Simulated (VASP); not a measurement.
VASP runs on HgTe (space group F-43m) share one base input (PBE GGA, plane waves, VASP's PBE PAW potentials (set 64)) and change the settings named in each case.

POSCAR:
```
HgTe
4.7309080
  0.0000000000   0.7071067541   0.7071067541
  0.7071067541   0.0000000000   0.7071067541
  0.7071067541   0.7071067541   0.0000000000
Hg Te
1 1
Direct
  0.0000000000   0.0000000000   0.0000000000
  0.2500000000   0.2500000000   0.2500000000
```

**INCAR**
```
ENCUT = 300   # plane-wave cut-off (eV)
LCHARG = F
ALGO = Normal
NELM = 100
LMAXMIX = 6   # l cut-off of mixed one-centre charges
GGA = PE
SIGMA = 0.2   # width (eV)
ISIF = 2   # forces and stress, cell fixed
LREAL = F   # projection in real space or not
ISMEAR = 0
PREC = Accurate
LASPH = T   # aspherical one-centre terms
SYSTEM = HgTe
EDIFF = 1E-6   # SCF stop (eV)
LWAVE = F
```

KPOINTS:
```
Automatic mesh
0
Gamma
7 7 7
0 0 0
```

POTCAR, in this order: Hg Te (PBE.64 set). Program: vasp_std.

| change | E(σ→0) (eV/atom) | pressure (GPa) | −TS (eV) |
|---|---|---|---|
| base run | -1.8224 | -0.76 | -0.0015 |
| GGA removed, POTCAR Hg Te (LDA.64 set) | -2.4632 | -4.16 | -0.0015 |
| GGA_COMPAT = .FALSE., LNONCOLLINEAR = .TRUE., LSORBIT = .TRUE., MAGMOM = 0.0 0.0 0.0 0.0 0.0 0.0, program vasp_ncl | [?] | [?] | [?] |
| KPOINTS 3×3×3 Γ-centred mesh | [?] | [?] | [?] |

Question: Complete the blanks.

Answer: 
- KPOINTS 3×3×3 Γ-centred mesh, E(σ→0) (eV/atom): -1.6948
- KPOINTS 3×3×3 Γ-centred mesh, pressure (GPa): 0.33
- KPOINTS 3×3×3 Γ-centred mesh, −TS (eV): -0.0114
- GGA_COMPAT = .FALSE., LNONCOLLINEAR = .TRUE., LSORBIT = .TRUE., MAGMOM = 0.0 0.0 0.0 0.0 0.0 0.0, program vasp_ncl, E(σ→0) (eV/atom): -2.0180
- GGA_COMPAT = .FALSE., LNONCOLLINEAR = .TRUE., LSORBIT = .TRUE., MAGMOM = 0.0 0.0 0.0 0.0 0.0 0.0, program vasp_ncl, pressure (GPa): -0.94
- GGA_COMPAT = .FALSE., LNONCOLLINEAR = .TRUE., LSORBIT = .TRUE., MAGMOM = 0.0 0.0 0.0 0.0 0.0 0.0, program vasp_ncl, −TS (eV): -0.0015

Energies of different potentials or functionals have different zeros.

The structure comes from a computed database's HgTe entry; how it stands against other phases isn't given here. The cell was not relaxed at this level, and it may have been scaled.
